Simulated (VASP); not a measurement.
All values below come from PBEsol GGA, VASP's PBE PAW potentials (set 64) (plane waves; VASP).

Input for VASP

File POSCAR:
```
Nb2O5
1
    6.4353234359    -1.9100565114     0.0108487376
    6.4353234359     1.9100565114     0.0108487376
   -0.0514964816     0.0000000000     3.9497685350
Nb O
2 5
Direct
  0.8534272615   0.8534272615   0.9383447320
  0.1465727385   0.1465727385   0.0616552680
  0.8510465266   0.8510465266   0.4854193244
  0.1489534734   0.1489534734   0.5145806756
  0.0000000000   0.0000000000   0.0000000000
  0.6848252233   0.6848252233   0.0051356474
  0.3151747767   0.3151747767   0.9948643526
```

### INCAR
```
! general
SYSTEM   =  Nb2O5
PREC     =  Accurate
ENCUT    =  520
LREAL    =  .False.
LASPH    =  .True.

! electronic loop
EDIFF    =  1E-7
NELM     =  100   ! most electronic steps
ALGO     =  Normal   ! blocked Davidson
LMAXMIX  =  4   ! l cut-off of mixed one-centre charges

! smearing
ISMEAR   =  -5   ! tetrahedra, Bloechl

! functional
GGA      =  PS   ! PBEsol

! ions
ISIF     =  2   ! forces and stress, cell fixed

! output
LWAVE    =  .False.
LCHARG   =  .True.
LORBIT   =  11
NEDOS    =  601   ! DOS grid

! other
LEFG     =  .True.
```

KPOINTS:
```
Automatic mesh
0
Gamma
7 7 6
0 0 0
```

POTCAR, in this order: Nb_sv O (PBE.64 set). Program: vasp_std.

What VASP printed:

File OSZICAR:
```
       N       E                     dE             d eps       ncg     rms          rms(c)
DAV:   1     0.623839075331E+03    0.62384E+03   -0.31651E+04  5816   0.169E+03
DAV:   2    -0.304412044088E+02   -0.65428E+03   -0.64559E+03  8083   0.610E+02
DAV:   3    -0.774270356791E+02   -0.46986E+02   -0.46828E+02  8320   0.151E+02
DAV:   4    -0.812414756164E+02   -0.38144E+01   -0.38108E+01 10160   0.376E+01
DAV:   5    -0.813465874844E+02   -0.10511E+00   -0.10510E+00  9094   0.452E+00    0.266E+01
DAV:   6    -0.673701156505E+02    0.13976E+02   -0.96083E+01  8795   0.619E+01    0.989E+00
DAV:   7    -0.669290708834E+02    0.44104E+00   -0.87022E+00  9174   0.187E+01    0.545E+00
DAV:   8    -0.668992794363E+02    0.29791E-01   -0.75862E-01  9056   0.633E+00    0.215E+00
DAV:   9    -0.668974778590E+02    0.18016E-02   -0.18165E-01  7936   0.282E+00    0.595E-01
DAV:  10    -0.668994075226E+02   -0.19297E-02   -0.18409E-02  9687   0.106E+00    0.327E-01
DAV:  11    -0.669007499036E+02   -0.13424E-02   -0.36628E-03  7696   0.467E-01    0.745E-02
DAV:  12    -0.669011846507E+02   -0.43475E-03   -0.53629E-04  8294   0.192E-01    0.416E-02
DAV:  13    -0.669013371186E+02   -0.15247E-03   -0.18215E-04  8000   0.852E-02    0.140E-02
DAV:  14    -0.669013633937E+02   -0.26275E-04   -0.37912E-05  8607   0.397E-02    0.711E-03
DAV:  15    -0.669013673196E+02   -0.39258E-05   -0.12868E-05  8144   0.224E-02    0.495E-03
DAV:  16    -0.669013675263E+02   -0.20675E-06   -0.24458E-06  7783   0.112E-02    0.130E-03
DAV:  17    -0.669013676026E+02   -0.76294E-07   -0.30809E-07  6024   0.432E-03
   1 F= -.66901368E+02 E0= -.66901368E+02  d E =0.000000E+00
```

File OUTCAR:
```
------------------------ aborting loop because EDIFF is reached ----------------------------------------
  FORCE on cell =-STRESS in cart. coord.  units (eV):
  Direction    XX          YY          ZZ          XY          YZ          ZX
  --------------------------------------------------------------------------------------
  Total       -0.1130999     -0.1063030     -0.0091832      0.0000000      0.0000000     -0.0027656
  in kB       -1.8661427     -1.7539956     -0.1515216      0.0000000      0.0000000     -0.0456323
  external PRESSURE =      -1.2572200 kB  Pullay stress =       0.0000000 kB
  volume of cell :       97.10
      direct lattice vectors                 reciprocal lattice vectors
     6.435323436 -1.910056511  0.010848738     0.077694465 -0.261772360  0.001012969
     6.435323436  1.910056511  0.010848738     0.077694465  0.261772360  0.001012969
    -0.051496482  0.000000000  3.949768535    -0.000426803  0.000000000  0.253173828
 POSITION                                       TOTAL-FORCE (eV/Angst)
 -----------------------------------------------------------------------------------
     10.93584      0.00000      3.72476        -0.004295      0.000000      0.012205
      1.88331      0.00000      0.24670         0.004295      0.000000     -0.012205
     10.92852      0.00000      1.93576         0.004379      0.000000      0.009476
      1.89063      0.00000      2.03571        -0.004379      0.000000     -0.009476
      0.00000      0.00000      0.00000        -0.000000      0.000000      0.000000
      8.81388      0.00000      0.03514         0.001983      0.000000     -0.011505
      4.00527      0.00000      3.93632        -0.001983      0.000000      0.011505
 -----------------------------------------------------------------------------------
    total drift:                               -0.000000      0.000000      0.000000
  FREE ENERGIE OF THE ION-ELECTRON SYSTEM (eV)
  ---------------------------------------------------
  free  energy   TOTEN  =       -66.9013676026 eV

  energy  without entropy=      -66.9013676026  energy(sigma->0) =      -66.90136760

 total charge

# of ion       s       p       d       tot
------------------------------------------
    1        2.214   6.138   2.145  10.497
    2        2.214   6.138   2.145  10.497
    3        1.580   3.458   0.000   5.037
    4        1.580   3.458   0.000   5.037
    5        1.572   3.494   0.000   5.066
    6        1.561   3.516   0.000   5.077
    7        1.561   3.516   0.000   5.077
--------------------------------------------------
tot         12.282  29.718   4.289  46.290

 Electric field gradients after diagonalization (V/A^2)
 (convention: |V_zz| > |V_xx| > |V_yy|)
----------------------------------------------------------------------
 ion       V_xx      V_yy      V_zz     asymmetry (V_yy - V_xx)/ V_zz
----------------------------------------------------------------------
   1      57.514    41.525   -99.038       0.161
   2      57.514    41.525   -99.038       0.161
   3       9.599     5.556   -15.155       0.267
   4       9.599     5.556   -15.155       0.267
   5      29.845    14.613   -44.458       0.343
   6      35.426    12.357   -47.783       0.483
   7      35.426    12.357   -47.783       0.483
```
(Selected blocks of OUTCAR.)

The structure comes from a computed database's Nb2O5 entry (C2/m); how it stands against other phases isn't given here. It was relaxed first.
